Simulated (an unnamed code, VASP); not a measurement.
# InSbSe (In2Se2 under antimonene, AA') in two plane-wave programs

Aim: how closely do two programs agree when they are given the same cell, functional and k mesh? Of the first pair: The structure shown is the start of the unnamed-code relaxation below; VASP solves that cell, so the two are compared at the walk's first step.

Calculated with the unnamed code; plane waves, with VASP 6.6.1 beside it; PBE with D3(BJ).

## (1) Set-up

The cell holds 6 atoms: 2 Se, 2 In and 2 Sb. Cell: a = 4.127 Å, b = 4.127 Å, c = 50.643 Å, α = 90.0°, β = 90.0°, γ = 120.0°. Vacuum lies along c.

## (2) the unnamed code: relaxation, PBE with D3(BJ)

The unnamed code runs on its default PAW (the set named soft_2) files.

The two programs are compared at the cell with which this relaxation starts, whose forces are those of its first step.

File input.yaml:

```yaml
crystal:
  lattice:
    - [4.127, 0.0, 0.0]
    - [-2.0635, 3.5740868414, 0.0]
    - [0.0, 0.0, 50.642909466]
  atoms:
    - { symbol: Se, position: [0.3333333333, 0.6666666667, 0.4028204583] }
    - { symbol: In, position: [0.0, 0.0, 0.4255571996] }
    - { symbol: In, position: [0.0, 0.0, 0.4816361262] }
    - { symbol: Se, position: [0.3333333333, 0.6666666667, 0.5043728675] }
    - { symbol: Sb, position: [0.6666666667, 0.3333333333, 0.5645984752] }
    - { symbol: Sb, position: [0.0, 0.0, 0.5971795417] }
  periodic: [true, true, false]
kpoints:
  mp_grid: { grid: [12, 12, 1] }
hamiltonian:
  xc: pbe
  dispersion: d3bj
scf:
  occupations: { method: fermi_dirac, width: 0.05 }
  convergence: { dr2_threshold: 1.0e-09 }
relax:
  f_tol: 0.004
  max_steps: 90
  cell: {}
output:
  write_potential: true
  write_density: true
  volumetric_format: npy
```

Run with:

```bash
$ dft run input.yaml --threads 4 --pin off --max-ram 8192MiB --backend cpu --events-out ev --progress --plain --runs-dir out
```

Numbers of over 12 decimals in the logs are rounded to 6 here.

Log:

```text
Warning: relax.cell: scf.convergence.dr2_threshold = 1e-9 eV is looser than the 1.52384413774e-10 eV advised for a relaxation that steers and ends on the stress (1e-10 eV for each atom of the cell: 6, times the square of relax.cell.stress_2d_tol = 0.05 N/m over 19.8 Å (the atoms' height at the walk's start and 5 Å past either face), 2.520e-2 GPa, over a crystal's default 0.05). What an SCF threshold leaves in a stress goes as its square root, and in the free energy as the threshold itself, and one threshold admits the most on a small cell: [figures from the program's tests cut] Set scf.convergence.dr2_threshold to 1.52384413774e-10 eV or tighter. [rest of the remark cut]
Engine: dft, x86_64-unknown-linux-gnu
Pseudopotentials: kind: paw
Pseudopotential: Se, paw, valence charge 16, recommended cutoff 420 eV (normal), Se.paw
Pseudopotential: In, paw, valence charge 13, recommended cutoff 420 eV (normal), In.paw
Pseudopotential: Sb, paw, valence charge 15, recommended cutoff 420 eV (normal), Sb.paw
Functional definition: PBE
  parameter kappa = 0.804
  parameter beta = 0.066725
  exchange = pbe_x(kappa = kappa, mu = beta*pi^2/3)
  correlation = pbe_c(beta = beta)
Crystal: 6 atoms, lattice volume = 746.996 Å³
Basis set: ecut = 420 eV, 14401 PW (Γ), exchange–correlation on 60×60×720 points (8 copies of the dense FFT grid, shifted against one another)
Bands: 53, of which v1, the nominal top of the filled ones, is band 44 counted from 1 (43 counted from 0)
Symmetry: 6 space group operations
Space group: P3m1 (ITA 156), of the structure as read, at distance tolerance 9.1e-5 Å
k-points: 19 of 144 (time reversal used)
Non-local potential: Se, projectors of the file, l = 0: 2, l = 1: 2, l = 2: 3, l = 3: 1
Non-local potential: In, projectors of the file, l = 0: 2, l = 1: 2, l = 2: 2, l = 3: 2
Non-local potential: Sb, projectors of the file, l = 0: 2, l = 1: 2, l = 2: 2, l = 3: 2
PAW form: soft (Blöchl's): semilocal exchange-correlation on the pseudo side does not see the compensation charge
PAW one-centre angular grid: Se, 590 points (default); XC on 64 Gauss nodes
PAW one-centre angular grid: In, 590 points (default); XC on 64 Gauss nodes
PAW one-centre angular grid: Sb, 590 points (default); XC on 64 Gauss nodes
Initial density: superposition of atomic densities (neutral atoms: chi_scale 0, normalization atom), corrected by the library's trained network
Initial wavefunctions: pseudopotential atomic-orbital guess
Functional: x = pbe(κ = 0.804, μ = 0.219515), c = pbe(β = 0.066725)
SCF iter   1: F=—  HF=-35106.358913 eV  |F-HF|=—  |Δ(HF+E_count)|=         —  Δρ=1.18e-3  dr2=3.07e-1  ethr=1.77e-3  ⟨swp⟩=16.1  Hψ=5765  notcnv=0  defer=6
preconditioner: auto → Resta (q_TF=auto, 1.910 Å⁻¹)  ε∞=1.6  [insulator: Δε(μ)=0.653 eV  Ē_g=12.224 eV  σ=0.050 eV  W_gap=0.99  n_scr=108 (ndim 8)  ℏωp=9.4 eV  f_vac=0.731  D(μ)=0.00/eV (n_scr^D=0)  ε∞_Penn≈1.6  vacuum switching on, ρ_ref=1.1e-2 e/Å³]
SCF iter   2: F=—  HF=-35106.533567 eV  |F-HF|=—  |Δ(HF+E_count)|=   1.75e-1  Δρ=3.61e-3  dr2=3.79e0  ethr=3.49e-4  ⟨swp⟩=5.7  Hψ=2187  notcnv=0  defer=34  recentre
preconditioner: auto → LDOS  [insulator: Δε(μ)=0.158 eV  Ē_g=12.525 eV  σ=0.050 eV  W_gap=0.62  n_scr=108 (ndim 8)  ℏωp=9.4 eV  f_vac=0.731  D(μ)=0.74/eV (n_scr^D=6)  ε∞_Penn≈1.6  β→1.0]
SCF iter   3: F=—  HF=-35106.334631 eV  |F-HF|=—  |Δ(HF+E_count)|=   1.99e-1  Δρ=6.30e-4  dr2=1.17e-1  ethr=3.49e-4  ⟨swp⟩=4.5  Hψ=1693  notcnv=0  defer=35
SCF iter   4: F=—  HF=-35106.325084 eV  |F-HF|=—  |Δ(HF+E_count)|=   9.55e-3  Δρ=4.26e-4  dr2=1.20e-2  ethr=1.33e-4  ⟨swp⟩=3.2  Hψ=1491  notcnv=0  defer=37
SCF iter   5: F=—  HF=-35106.323523 eV  |F-HF|=—  |Δ(HF+E_count)|=   1.56e-3  Δρ=2.23e-4  dr2=5.62e-4  ethr=1.37e-5  ⟨swp⟩=2.6  Hψ=1456  notcnv=0  defer=37
SCF iter   6: F=—  HF=-35106.323536 eV  |F-HF|=—  |Δ(HF+E_count)|=   1.37e-5  Δρ=1.18e-4  dr2=2.67e-4  ethr=6.39e-7  ⟨swp⟩=2.9  Hψ=1520  notcnv=0  defer=37
SCF iter   7: F=—  HF=-35106.323561 eV  |F-HF|=—  |Δ(HF+E_count)|=   2.46e-5  Δρ=6.95e-5  dr2=2.67e-4  ethr=3.03e-7  ⟨swp⟩=2.8  Hψ=1647  notcnv=0  defer=37
SCF iter   8: F=—  HF=-35106.323541 eV  |F-HF|=—  |Δ(HF+E_count)|=   2.00e-5  Δρ=3.40e-5  dr2=3.86e-5  ethr=3.03e-7  ⟨swp⟩=1.8  Hψ=1056  notcnv=0  defer=37
SCF iter   9: F=—  HF=-35106.323538 eV  |F-HF|=—  |Δ(HF+E_count)|=   2.81e-6  Δρ=1.39e-5  dr2=5.07e-6  ethr=4.38e-8  ⟨swp⟩=2.6  Hψ=1333  notcnv=0  defer=37
[...]
eigensolver tolerance schedule: the retry pair's looser diagonalisation over-reported the residual by 1515.68 of it (diagonalisation noise at 0.33 of the residual, at the tolerance the schedule requests for it); recorded, not acted on — ethr = c·dr2/N_el stays at c = 1.0e-1
preconditioner: auto → Resta (q_TF=auto, 1.918 Å⁻¹)  ε∞=1.6  [insulator: Δε(μ)=0.761 eV  Ē_g=12.394 eV  σ=0.050 eV  W_gap=1.00  n_scr=96 (ndim 8)  ℏωp=9.5 eV  f_vac=0.733  D(μ)=0.00/eV (n_scr^D=0)  ε∞_Penn≈1.6  vacuum switching on, ρ_ref=1.1e-2 e/Å³]
SCF iter   2: F=—  HF=-35106.406479 eV  |F-HF|=—  |Δ(HF+E_count)|=   2.27e-5  Δρ=7.21e-6  dr2=1.00e-7  ethr=3.35e-10  ⟨swp⟩=4.6  Hψ=2920  notcnv=0
SCF iter   3: F=—  HF=-35106.406479 eV  |F-HF|=—  |Δ(HF+E_count)|=   1.61e-7  Δρ=2.89e-6  dr2=1.03e-6  ethr=1.14e-10  ⟨swp⟩=2.7  Hψ=1692  notcnv=0  recentre
SCF iter   4: F=—  HF=-35106.406479 eV  |F-HF|=—  |Δ(HF+E_count)|=   6.47e-8  Δρ=2.02e-6  dr2=1.20e-7  ethr=1.14e-10  ⟨swp⟩=3.3  Hψ=1589  notcnv=0
SCF iter   5: F=—  HF=-35106.406479 eV  |F-HF|=—  |Δ(HF+E_count)|=  3.71e-10  Δρ=5.33e-7  dr2=1.47e-9  ethr=1.14e-10  ⟨swp⟩=1.7  Hψ=1053  notcnv=0
SCF iter   6: F=-35106.406479 eV  HF=-35106.406479 eV  |F-HF|=9.31e-10  |Δ(HF+E_count)|=  2.33e-10  Δρ=1.86e-7  dr2=5.58e-10  ethr=1.14e-12  ⟨swp⟩=17.1  Hψ=7553  notcnv=0
SCF 7 converged in 6 iterations: F = -35106.406479 eV  dr2 = 5.58e-10
relax step   7: F+E_penalty+E_count = -35106.40647871 eV  Δ(F+E_penalty+E_count) = +7.970e-4 eV  max|allowed force component| = 3.387e-4 eV/Å  Δτ_max = 0.0000 Å  P = -0.006 N/m  Ω = 730.063 Å³  fix = [c, alpha, beta]  reactions: c -0.000 N/m  stress off target by 5.82e-3 N/m on what of the cell is left free  SCF on the basis re-selected at this cell (its energy is not comparable with the rows above)  (6 SCF iters)
basis re-selected at this cell: Δ(F+E_penalty+E_count) = +7.970e-4 eV, ΔP = +0.001 N/m vs the last step (what re-selecting the basis moved, of the pressure what is left beyond the Pulay correction that the steps carried, after the strain that the cell walked since its last selection, with what the two solves' SCF thresholds leave and, on support functions, any second-order correction that the steps lacked; it is no m [...]
WARN: The output density's exchange-correlation potential varies sharply where the density is thin. Do not read a vacuum level from v_tot or v_xc, or from such a field of the output density. On a cell that repeats whose density bears no net charge and no dipole along the vacuum's axis use v_es (v_loc + v_h of the components); under efield.dipole_correction with no amplitude use v_es + v_field, which holds any externa [...]
SCF converged after 6 iterations
Free energy (F): -35106.406479 eV
Harris-Foulkes:  -35106.406479 eV  (|F-HF|=9.31e-10)
Internal energy: -35106.406457 eV  (E = F + TS)
E sigma→0 (E₀):  -35106.406468 eV
Entropy (-TS):   -0.000021 eV (-0.004 meV/atom)
Fermi energy:    -4.427953 eV
--- Per-component energies (eV) ---
  E_band       = -2394.740043
  E_kinetic    = 1135.102290
  E_local      = -429888.922400  (includes V_loc(G=0)·N_el)
  E_nonlocal   = 267.228178
  E_hartree    = 213917.468328
  E_xc         = -914.728302
  E_vxc        = -585.651880  (∫ρ·V_xc dr)
  E_paw        = -21282.965827  (= ΣΔE_a)
  E_vpaw       = -1157.439422  (= ΣTr[D̂ρ^β])
  E_aug_tail   = -0.001161  (compensation charges beyond the density's cutoff)
  E_ewald      = 201662.113286
  E_disp       = -1.700849  (pairwise vdW)
  E_smearing   = -0.000021  (= −TS)
  E_closure    = 0.000000  (closes the sum)
  Σ components = -35106.406479   (vs F -35106.406479, Δ=0.00e0)
--- Forces (eV/Å), atoms counted from 1 ---
  atom   1  Se    -0.00000000     0.00000000     0.00009722
  atom   2  In     0.00000000    -0.00000000     0.00001107
  atom   3  In     0.00000000    -0.00000000    -0.00033879
  atom   4  Se    -0.00000000     0.00000000     0.00027547
  atom   5  Sb     0.00000000    -0.00000000    -0.00013343
  atom   6  Sb    -0.00000000     0.00000000     0.00008781
  max |Σ_I F_I| component: 6.51e-7 eV/Å
--- 2D stress c σ (N/m, compression-positive) ---
       -0.005818       0.000000       0.000000
       -0.000000      -0.005818      -0.000000
        0.000000      -0.000000      -0.000000
  P = ½ c Tr σ = -0.0058 N/m
--- Band table (eV; the first three rows and the last of 19) ---
  k-point 0: bands = [... 40 lower, -6.3574, -5.1730, -4.8659, -4.8659, -4.1044, -3.3521, -2.6263, -2.1061, ... 5 higher]
  k-point 1: bands = [... 40 lower, -6.2269, -5.5916, -5.0354, -4.9681, -3.8303, -2.9627, -2.4951, -2.0121, ... 5 higher]
  k-point 2: bands = [... 40 lower, -6.6700, -6.0458, -5.4123, -4.9354, -3.6450, -2.8130, -2.4614, -1.7299, ... 5 higher]
  k-point 18: bands = [... 40 lower, -7.2200, -7.1832, -6.6837, -6.6180, -3.2975, -3.2917, -3.0374, -1.7210, ... 5 higher]
  the weakly bound empty levels are not read free of the cell's end (no_gap_told)
--- Relaxed structure (6 steps of the walk, 5 accepted, 1 SCFs on fresh bases) ---
  F+E_penalty+E_count = -35106.40647871 eV   max|allowed force component| = 3.387e-4 eV/Å   (the final SCF, on the basis selected at the relaxed cell)
  cell:  # Å, volume = 730.0630 Å³
    - [4.079956, -3.481924792830003e-18, 0]
    - [-2.039978, 3.533346, 0]
    - [0, 0, 50.642909466]
  atoms:
    - { symbol: Se, position: [0.333333, 0.666667, 0.402362] }
    - { symbol: In, position: [-1.2335811384544455e-17, -2.775557561562892e-17, 0.427291] }
    - { symbol: In, position: [-1.2335811384544455e-17, -2.775557561562892e-17, 0.482651] }
    - { symbol: Se, position: [0.333333, 0.666667, 0.507763] }
    - { symbol: Sb, position: [0.666667, 0.333333, 0.561893] }
    - { symbol: Sb, position: [-1.2335811384544455e-17, -2.775557561562892e-17, 0.594205] }
```

Run time: 4.9 min. Hardware: 4 threads of Intel Xeon at 2.50GHz (Skylake/Cascade Lake), shared host; peak memory 1.6 GiB.

The column dr2 measures how far the density is from self-consistency, as an energy; F and HF (Harris–Foulkes) agree once it is small.

(Part 1 of 2 ends here.)

[Lines on the potential files, build, host, timing and source positions are cut from VASP's logs without a mark.]

[Logs are printed without paths, hosts, clocks, repeated set-up lines and the standing remarks that a program may print on its own settings, such as how far it seeks lower states.]

[Hosts, paths, dates, database ids (printed as entryN), source tags and the programs' standing remarks are cut or masked in the printed files.]

[VASP runs that did not converge can be left out without a line of their own.]
